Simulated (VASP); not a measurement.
# Tellurium: convergence with the k-mesh and smearing

Aim: find what the k-mesh and smearing change for Tellurium, and what they cost. The series runs use PBE. The k-mesh tried: 2 2 1; 3 3 2; 4 4 3; 5 5 4; 7 7 5; 9 9 6; 11 11 7. The smearing tried: ISMEAR = -1, SIGMA = 0.01; ISMEAR = -1, SIGMA = 0.05; ISMEAR = -1, SIGMA = 0.1; ISMEAR = -1, SIGMA = 0.2; ISMEAR = -1, SIGMA = 0.5; ISMEAR = 2, SIGMA = 0.01; ISMEAR = 2, SIGMA = 0.05; ISMEAR = 2, SIGMA = 0.1; ISMEAR = 2, SIGMA = 0.2; ISMEAR = 2, SIGMA = 0.5; ISMEAR = -5. The start is a cell from a database of measured crystal structures.

Calculated with VASP 6.6.1; PBE; plane waves and PAW (Te).

The database entry behind the starting cell differs from later determinations by our own check (inner coordinate of an old entry), so it need not match the best structure at ambient conditions.

## 1. The structure

It takes space group P3_121 (No. 152, trigonal). Conventional cell: a = 4.454 Å, b = 4.454 Å, c = 5.924 Å, α = 90.00°, β = 90.00°, γ = 120.00°. Nearest to Te lie 2 Te at 2.86 Å.

As a file:

```cif
data_structure
_symmetry_space_group_name_H-M 'P3_121'
_symmetry_Int_Tables_number 152
_cell_length_a 4.4540
_cell_length_b 4.4540
_cell_length_c 5.9240
_cell_angle_alpha 90.000
_cell_angle_beta 90.000
_cell_angle_gamma 120.000
_cell_volume 101.78
loop_
_atom_site_label
_atom_site_type_symbol
_atom_site_symmetry_multiplicity
_atom_site_Wyckoff_symbol
_atom_site_fract_x
_atom_site_fract_y
_atom_site_fract_z
_atom_site_occupancy
Te1 Te 3 a 0.26900 0.00000 0.33333 1
```

## 2. K-mesh: 2 2 1

The sum over the zone converges with the mesh, fast for insulators and slowly for metals. PBE, the usual starting point, adds the gradient of the density.

Input file INCAR:

```
SYSTEM = Te
PREC = Accurate
ENCUT = 400
EDIFF = 1E-06
NELM = 100
ISMEAR = -1
SIGMA = 0.05
LREAL = .FALSE.
ALGO = Normal
GGA = PE
NBANDS = 15
LORBIT = 11
LWAVE = .FALSE.
LCHARG = .FALSE.
NCORE = 4
ISIF = 2
```

Input file POSCAR:

```
Te
1.0
    4.4540000000      0.0000000000      0.0000000000
   -2.2270000000      3.8572771485      0.0000000000
    0.0000000000      0.0000000000      5.9240000000
Te
3
Direct
    0.2690000000      0.0000000000      0.3333333333
    0.0000000000      0.2690000000      0.6666666667
    0.7310000000      0.7310000000      0.0000000000
```

Input file KPOINTS:

```
Automatic mesh
0
Gamma
2 2 1
0 0 0
```

The projector-augmented-wave data sets are Te (PBE family, release 64).

Started as:

```bash
$ mpirun -np 4 vasp_std
```

The log of the run:

```text
[banner, memory and clock lines left out]
running    4 mpi-ranks, on    1 nodes
 distrk:  each k-point on    4 cores,    1 groups
 distr:  one band on    4 cores,    1 groups

 POSCAR found type information on POSCAR Te
 POSCAR found :  1 types and       3 ions
 LDA part: xc-table for (Slater+PW92), standard interpolation
 POSCAR, INCAR and KPOINTS ok, starting setup
 FFT: planning ... GRIDC
 FFT: planning ... GRID_SOFT
 FFT: planning ... GRID
 WAVECAR not read
 entering main loop
       N       E                     dE             d eps       ncg     rms          rms(c)
DAV:   1     0.655565859611E+02    0.65557E+02   -0.56365E+03    60   0.780E+02
DAV:   2    -0.496872092048E+01   -0.70525E+02   -0.66778E+02    74   0.127E+02
DAV:   3    -0.910586095318E+01   -0.41371E+01   -0.41108E+01    81   0.348E+01
DAV:   4    -0.918250338507E+01   -0.76642E-01   -0.76629E-01    89   0.557E+00
DAV:   5    -0.918330533390E+01   -0.80195E-03   -0.80194E-03    81   0.482E-01    0.111E+01
DAV:   6    -0.916107831218E+01    0.22227E-01   -0.16322E-02    81   0.782E-01    0.690E+00
DAV:   7    -0.915509022486E+01    0.59881E-02   -0.37331E-02    74   0.120E+00    0.261E-01
DAV:   8    -0.915487346051E+01    0.21676E-03   -0.19582E-03    81   0.272E-01    0.113E-01
DAV:   9    -0.915499714601E+01   -0.12369E-03   -0.18423E-04    88   0.838E-02    0.380E-02
DAV:  10    -0.915501127327E+01   -0.14127E-04   -0.13912E-05    89   0.233E-02    0.913E-03
DAV:  11    -0.915501233210E+01   -0.10588E-05   -0.16214E-06    80   0.807E-03    0.434E-03
DAV:  12    -0.915501272643E+01   -0.39433E-06   -0.56063E-07    65   0.474E-03
   1 F= -.91550127E+01 E0= -.91550126E+01  d E =-.245377E-06
```

The job ended after 1.2 s (4 MPI ranks of Intel Xeon 6975P-C (Granite Rapids), shared host; peak memory 0.44 GiB).

Lines that name or quote the potential files are left out of all logs, and their timing lines are given in words.

Parts of OUTCAR (step 2):

```text
ion  position               nearest neighbor table
   1  0.269  0.000  0.333-   3 2.86   2 2.86   3 3.47   3 3.47   2 3.47   2 3.47
   2  0.000  0.269  0.667-   3 2.86   1 2.86   3 3.47   3 3.47   1 3.47   1 3.47
   3  0.731  0.731  0.000-   1 2.86   2 2.86   1 3.47   2 3.47   2 3.47   1 3.47

  LATTYP: Found a hexagonal cell.
 ALAT       =     4.4540000000
 C/A-ratio  =     1.3300404131

 Subroutine GETGRP returns: Found  6 space group operations
 (whereof  2 operations were pure point group operations)

The static configuration has the point symmetry C_2 .
 The point group associated with its full space group is D_3 .

 Found      2 irreducible k-points:

   k-points           NKPTS =      2   k-points in BZ     NKDIM =      2   number of bands    NBANDS=     15

   dimension x,y,z NGX =    30 NGY =   30 NGZ =   40
   dimension x,y,z NGXF=    60 NGYF=   60 NGZF=   80

   ENCUT  =  400.0 eV  29.40 Ry    5.42 a.u.   7.26  7.26  9.66*2*pi/ulx,y,z

   NELECT =      18.0000    total number of electrons

 k-points in reciprocal lattice and weights: Automatic mesh
   0.00000000  0.00000000  0.00000000       0.250
   0.50000000  0.00000000  0.00000000       0.750

 average (electrostatic) potential at core
       1 -88.9915       2 -88.9915       3 -88.9915

 E-fermi :   5.9898

 k-point     1 :       0.0000    0.0000    0.0000
  band No.  band energies     occupation
    ...
      5       3.2128      2.00000
      6       3.2128      2.00000
      7       4.3096      2.00000
      8       4.3096      2.00000
      9       5.1223      2.00000
     10       6.9901      0.00000
     11       6.9901      0.00000
     12       7.5618      0.00000
     13      10.9474      0.00000
     14      10.9474      0.00000
    ...

 k-point     2 :       0.5000    0.0000    0.0000
  band No.  band energies     occupation
    ...
      5       1.5556      2.00000
      6       2.3677      2.00000
      7       2.4564      2.00000
      8       4.9546      2.00000
      9       5.1739      2.00000
     10       6.8158      0.00000
     11       6.8664      0.00000
     12       8.9034      0.00000
     13       9.7025      0.00000
     14      13.3384      0.00000
    ...

  Total        2.6313327      2.6313327     -2.5095542      0.0000000      0.0000000      0.0000000
  in kB       41.4228744     41.4228744    -39.5058170      0.0000000      0.0000000      0.0000000
  external PRESSURE =      14.4466440 kB  Pullay stress =       0.0000000 kB

  energy-cutoff  :      400.00
  volume of cell :      101.78
      direct lattice vectors                 reciprocal lattice vectors
     4.454000000  0.000000000  0.000000000     0.224517288  0.129625117  0.000000000
    -2.227000000  3.857277149  0.000000000     0.000000000  0.259250233  0.000000000
     0.000000000  0.000000000  5.924000000     0.000000000  0.000000000  0.168804862

 POSITION                                       TOTAL-FORCE (eV/Angst)
 -----------------------------------------------------------------------------------
      1.19813      0.00000      1.97467        -1.455174     -0.000000      0.000000
     -0.59906      1.03761      3.94933         0.727587     -1.260218     -0.000000
      1.62794      2.81967      0.00000         0.727587      1.260218     -0.000000
 -----------------------------------------------------------------------------------
    total drift:                               -0.000000     -0.000000      0.000000

  FREE ENERGIE OF THE ION-ELECTRON SYSTEM (eV)
  ---------------------------------------------------
  free  energy   TOTEN  =        -9.1550127264 eV

  energy  without entropy=       -9.1550124811  energy(sigma->0) =       -9.15501260

 total charge
# of ion       s       p       d       tot
------------------------------------------
    1        1.423   1.831   0.043   3.296
    2        1.423   1.831   0.043   3.296
    3        1.423   1.831   0.043   3.296
--------------------------------------------------
tot          4.268   5.493   0.128   9.889
```

The gap is read on the k-mesh alone, so it is an upper bound where the band edges lie off the mesh. Spin-orbit coupling is off here; with elements this heavy it splits and shifts levels by tenths of an eV or more.

Numbers from this step:

```yaml
scf_cycles: 12
electrons: 18
bands: 15
irreducible_k_points: 2
symmetry_operations: 6
free_energy_toten: -9.155 eV
fermi_energy: 5.990 eV
pressure: 1.445 GPa
metallic: no
valence_top_at_k: 0.5, 0, 0
conduction_bottom_at_k: 0.5, 0, 0
least_direct_gap_at_k: 0.5, 0, 0
gap_on_the_k_mesh: 1.642 eV
least_direct_gap_on_the_k_mesh: 1.642 eV
```

The series starts at -3.0517 eV an atom and 1.44 GPa, after 12 cycles in 1.2 s.

## 3. K-mesh: 3 3 2

INCAR, as its differences from that of step 2:

```diff
@@ -14,3 +14,4 @@
 LCHARG = .FALSE.
-NCORE = 4
+KPAR = 2
+NCORE = 2
 ISIF = 2
```

POSCAR is that of step 2.

Input file KPOINTS:

```
Automatic mesh
0
Gamma
3 3 2
0 0 0
```

Started as:

```bash
$ mpirun -np 4 vasp_std
```

The log of the run:

```text
[banner, memory and clock lines left out]
running    4 mpi-ranks, on    1 nodes
[...]
LDA part: xc-table for (Slater+PW92), standard interpolation
 POSCAR, INCAR and KPOINTS ok, starting setup
[...]
entering main loop
       N       E                     dE             d eps       ncg     rms          rms(c)
DAV:   1     0.638917396303E+02    0.63892E+02   -0.57857E+03   180   0.781E+02
DAV:   2    -0.544139023221E+01   -0.69333E+02   -0.66903E+02   251   0.132E+02
DAV:   3    -0.919023041882E+01   -0.37488E+01   -0.37324E+01   208   0.342E+01
DAV:   4    -0.925829723261E+01   -0.68067E-01   -0.68060E-01   261   0.550E+00
[...]
DAV:  10    -0.923112753676E+01   -0.39120E-04   -0.68944E-05   208   0.535E-02    0.178E-02
DAV:  11    -0.923112599598E+01    0.15408E-05   -0.68713E-06   236   0.162E-02    0.403E-03
DAV:  12    -0.923112641212E+01   -0.41614E-06   -0.99412E-07   154   0.655E-03
   1 F= -.92311264E+01 E0= -.92241334E+01  d E =-.139860E-01
```

Wall time 1.8 s (4 MPI ranks); peak memory 0.56 GiB; 4.6 s of CPU time.

OUTCAR, selected parts (step 3):

```text
  Total        1.2521320      1.2521320      1.1063759      0.0000000      0.0000000      0.0000000
  in kB       19.7112689     19.7112689     17.4167526      0.0000000      0.0000000      0.0000000
  external PRESSURE =      18.9464301 kB  Pullay stress =       0.0000000 kB

 POSITION                                       TOTAL-FORCE (eV/Angst)
 -----------------------------------------------------------------------------------
      1.19813      0.00000      1.97467        -0.117361     -0.000000     -0.000000
     -0.59906      1.03761      3.94933         0.058680     -0.101637      0.000000
      1.62794      2.81967      0.00000         0.058680      0.101637     -0.000000
 -----------------------------------------------------------------------------------
    total drift:                                0.000000      0.000000      0.000000

  FREE ENERGIE OF THE ION-ELECTRON SYSTEM (eV)
  ---------------------------------------------------
  free  energy   TOTEN  =        -9.2311264121 eV

  energy  without entropy=       -9.2171403975  energy(sigma->0) =       -9.22413340

[... 1 part as in an earlier step ...]

[... 2 further parts left out ...]
[key lines of the parts left out:]
E-fermi :   6.0734
```

Against the run before the energy moves by -23.04 meV an atom and the pressure by +0.45 GPa, after 12 cycles in 1.8 s.

## 4. K-mesh: 4 4 3

INCAR, as its differences from that of step 3:

```diff
@@ -14,4 +14,3 @@
 LCHARG = .FALSE.
-KPAR = 2
-NCORE = 2
+KPAR = 4
 ISIF = 2
```

POSCAR is that of step 3.

Input file KPOINTS:

```
Automatic mesh
0
Gamma
4 4 3
0 0 0
```

Started as:

```bash
$ mpirun -np 4 vasp_std
```

The log of the run:

```text
[banner, memory and clock lines left out]
running    4 mpi-ranks, on    1 nodes
[...]
LDA part: xc-table for (Slater+PW92), standard interpolation
 POSCAR, INCAR and KPOINTS ok, starting setup
[...]
entering main loop
       N       E                     dE             d eps       ncg     rms          rms(c)
DAV:   1     0.622234671819E+02    0.62223E+02   -0.57212E+03   270   0.782E+02
DAV:   2    -0.556445272124E+01   -0.67788E+02   -0.64421E+02   361   0.128E+02
DAV:   3    -0.933127385019E+01   -0.37668E+01   -0.37508E+01   305   0.347E+01
DAV:   4    -0.940263471695E+01   -0.71361E-01   -0.71325E-01   409   0.566E+00
[...]
DAV:  10    -0.937898671065E+01   -0.49982E-04   -0.59280E-05   333   0.498E-02    0.252E-02
DAV:  11    -0.937897870443E+01    0.80062E-05   -0.23075E-05   340   0.304E-02    0.197E-02
DAV:  12    -0.937897876883E+01   -0.64394E-07   -0.30438E-06   347   0.102E-02
   1 F= -.93789788E+01 E0= -.93789361E+01  d E =-.853244E-04
```

Wall time 2.8 s (4 MPI ranks); peak memory 0.65 GiB.

OUTCAR, selected parts (step 4):

```text
  Total        0.9799707      0.9799707      1.0269290      0.0000000     -0.0000000      0.0000000
  in kB       15.4268610     15.4268610     16.1660861      0.0000000     -0.0000000      0.0000000
  external PRESSURE =      15.6732694 kB  Pullay stress =       0.0000000 kB

 POSITION                                       TOTAL-FORCE (eV/Angst)
 -----------------------------------------------------------------------------------
      1.19813      0.00000      1.97467         0.155990      0.000000      0.000000
     -0.59906      1.03761      3.94933        -0.077995      0.135092     -0.000000
      1.62794      2.81967      0.00000        -0.077995     -0.135092     -0.000000
 -----------------------------------------------------------------------------------
    total drift:                                0.000000      0.000000      0.000000

  FREE ENERGIE OF THE ION-ELECTRON SYSTEM (eV)
  ---------------------------------------------------
  free  energy   TOTEN  =        -9.3789787688 eV

  energy  without entropy=       -9.3788934444  energy(sigma->0) =       -9.37893611

[... 1 part as in an earlier step ...]

[... 2 further parts left out ...]
[key lines of the parts left out:]
E-fermi :   6.1253
```

Against the run before the energy moves by -51.60 meV an atom and the pressure by -0.33 GPa, after 12 cycles in 2.8 s.

## 5. K-mesh: 5 5 4

INCAR is that of step 4.

POSCAR is that of step 4.

Input file KPOINTS:

```
Automatic mesh
0
Gamma
5 5 4
0 0 0
```

Started as:

```bash
$ mpirun -np 4 vasp_std
```

The log of the run:

```text
[... set-up lines as in an earlier step ...]
 entering main loop
       N       E                     dE             d eps       ncg     rms          rms(c)
DAV:   1     0.636998211933E+02    0.63700E+02   -0.56504E+03   510   0.782E+02
DAV:   2    -0.543637145681E+01   -0.69136E+02   -0.66347E+02   651   0.129E+02
DAV:   3    -0.935703959862E+01   -0.39207E+01   -0.39015E+01   615   0.350E+01
DAV:   4    -0.942881958287E+01   -0.71780E-01   -0.71774E-01   812   0.552E+00
[...]
DAV:  10    -0.940644801866E+01   -0.41660E-04   -0.51796E-05   616   0.469E-02    0.286E-02
DAV:  11    -0.940644209700E+01    0.59217E-05   -0.17425E-05   622   0.257E-02    0.131E-02
DAV:  12    -0.940644236711E+01   -0.27011E-06   -0.16434E-06   543   0.790E-03
   1 F= -.94064424E+01 E0= -.94063101E+01  d E =-.264547E-03
```

It took 3.6 s on 4 MPI ranks; peak memory 0.68 GiB.

From OUTCAR (step 5):

```text
  Total        0.8361529      0.8361529      1.1341907      0.0000000     -0.0000000      0.0000000
  in kB       13.1628581     13.1628581     17.8546183      0.0000000     -0.0000000      0.0000000
  external PRESSURE =      14.7267782 kB  Pullay stress =       0.0000000 kB

 POSITION                                       TOTAL-FORCE (eV/Angst)
 -----------------------------------------------------------------------------------
      1.19813      0.00000      1.97467         0.147331     -0.000000     -0.000000
     -0.59906      1.03761      3.94933        -0.073666      0.127593      0.000000
      1.62794      2.81967      0.00000        -0.073666     -0.127593      0.000000
 -----------------------------------------------------------------------------------
    total drift:                                0.000000      0.000000      0.000000

  FREE ENERGIE OF THE ION-ELECTRON SYSTEM (eV)
  ---------------------------------------------------
  free  energy   TOTEN  =        -9.4064423671 eV

  energy  without entropy=       -9.4061778202  energy(sigma->0) =       -9.40631009

[... 1 part as in an earlier step ...]

[... 2 further parts left out ...]
[key lines of the parts left out:]
E-fermi :   6.1735
```

Against the run before the energy moves by -9.12 meV an atom and the pressure by -0.09 GPa, after 12 cycles in 3.6 s.

## 6. K-mesh: 7 7 5

INCAR is that of step 5.

POSCAR is that of step 5.

Input file KPOINTS:

```
Automatic mesh
0
Gamma
7 7 5
0 0 0
```

Started as:

```bash
$ mpirun -np 4 vasp_std
```

The log of the run:

```text
[... set-up lines as in an earlier step ...]
 entering main loop
       N       E                     dE             d eps       ncg     rms          rms(c)
DAV:   1     0.648743785598E+02    0.64874E+02   -0.55929E+03   960   0.774E+02
DAV:   2    -0.538688197626E+01   -0.70261E+02   -0.66821E+02  1298   0.129E+02
DAV:   3    -0.936093156600E+01   -0.39740E+01   -0.39607E+01  1114   0.353E+01
DAV:   4    -0.943315509579E+01   -0.72224E-01   -0.72220E-01  1468   0.565E+00
[...]
DAV:  10    -0.941152223596E+01   -0.41544E-04   -0.52121E-05  1180   0.468E-02    0.293E-02
DAV:  11    -0.941151627566E+01    0.59603E-05   -0.18290E-05  1219   0.263E-02    0.138E-02
DAV:  12    -0.941151653333E+01   -0.25766E-06   -0.17397E-06   950   0.810E-03
   1 F= -.94115165E+01 E0= -.94114685E+01  d E =-.960810E-04
```

It took 4.8 s on 4 MPI ranks; peak memory 0.7 GiB.

From OUTCAR (step 6):

```text
  Total        0.8249929      0.8249929      1.1031542     -0.0000000     -0.0000000      0.0000000
  in kB       12.9871743     12.9871743     17.3660354     -0.0000000     -0.0000000      0.0000000
  external PRESSURE =      14.4467947 kB  Pullay stress =       0.0000000 kB

 POSITION                                       TOTAL-FORCE (eV/Angst)
 -----------------------------------------------------------------------------------
      1.19813      0.00000      1.97467         0.166522      0.000000      0.000000
     -0.59906      1.03761      3.94933        -0.083261      0.144212     -0.000000
      1.62794      2.81967      0.00000        -0.083261     -0.144212     -0.000000
 -----------------------------------------------------------------------------------
    total drift:                                0.000000      0.000000      0.000000

  FREE ENERGIE OF THE ION-ELECTRON SYSTEM (eV)
  ---------------------------------------------------
  free  energy   TOTEN  =        -9.4115165333 eV

  energy  without entropy=       -9.4114204523  energy(sigma->0) =       -9.41146849

[... 1 part as in an earlier step ...]

[... 2 further parts left out ...]
[key lines of the parts left out:]
E-fermi :   6.1372
```

Against the run before the energy moves by -1.72 meV an atom and the pressure by -0.03 GPa, after 12 cycles in 4.8 s.

## 7. K-mesh: 9 9 6

INCAR is that of step 6.

POSCAR is that of step 6.

Input file KPOINTS:

```
Automatic mesh
0
Gamma
9 9 6
0 0 0
```

Started as:

```bash
$ mpirun -np 4 vasp_std
```

The log of the run:

```text
[... set-up lines as in an earlier step ...]
 entering main loop
       N       E                     dE             d eps       ncg     rms          rms(c)
DAV:   1     0.639383039490E+02    0.63938E+02   -0.55637E+03  1860   0.774E+02
DAV:   2    -0.534964475303E+01   -0.69288E+02   -0.66073E+02  2535   0.128E+02
DAV:   3    -0.935902891725E+01   -0.40094E+01   -0.39902E+01  2161   0.354E+01
DAV:   4    -0.943378329150E+01   -0.74754E-01   -0.74744E-01  2881   0.568E+00
[...]
DAV:  10    -0.941215264608E+01   -0.41793E-04   -0.52461E-05  2261   0.470E-02    0.281E-02
DAV:  11    -0.941214669763E+01    0.59484E-05   -0.18146E-05  2315   0.264E-02    0.136E-02
DAV:  12    -0.941214694539E+01   -0.24776E-06   -0.17747E-06  1849   0.819E-03
   1 F= -.94121469E+01 E0= -.94118353E+01  d E =-.623380E-03
```

It took 7.8 s on 4 MPI ranks; peak memory 0.8 GiB.

Parts of OUTCAR (step 7):

```text
  Total        0.8157151      0.8157151      1.1142793     -0.0000000      0.0000000      0.0000000
  in kB       12.8411226     12.8411226     17.5411694     -0.0000000      0.0000000      0.0000000
  external PRESSURE =      14.4078048 kB  Pullay stress =       0.0000000 kB

 POSITION                                       TOTAL-FORCE (eV/Angst)
 -----------------------------------------------------------------------------------
      1.19813      0.00000      1.97467         0.168466      0.000000     -0.000000
     -0.59906      1.03761      3.94933        -0.084233      0.145896      0.000000
      1.62794      2.81967      0.00000        -0.084233     -0.145896     -0.000000
 -----------------------------------------------------------------------------------
    total drift:                                0.000000      0.000000      0.000000

  FREE ENERGIE OF THE ION-ELECTRON SYSTEM (eV)
  ---------------------------------------------------
  free  energy   TOTEN  =        -9.4121469454 eV

  energy  without entropy=       -9.4115235651  energy(sigma->0) =       -9.41183526

[... 1 part as in an earlier step ...]

[... 2 further parts left out ...]
[key lines of the parts left out:]
E-fermi :   6.0650
```

Against the run before the energy moves by -0.12 meV an atom while the pressure stays within 0.01 GPa, after 12 cycles in 7.8 s.

[end of part 1 of 3]

[Lines on the potential files, build, host, timing and source positions are cut from VASP's logs without a mark.]

[Logs are printed without paths, hosts, clocks, repeated set-up lines and the standing remarks that a program may print on its own settings, such as how far it seeks lower states.]

[Hosts, paths, dates, database ids (printed as entryN), source tags and the programs' standing remarks are cut or masked in the printed files.]

[A measured line is paired with the nearest computed mode of its activity, which favours agreement.]

[In band tables of VASP the shares of atoms and orbitals are scaled to a sum of 1 inside the atoms' spheres.]
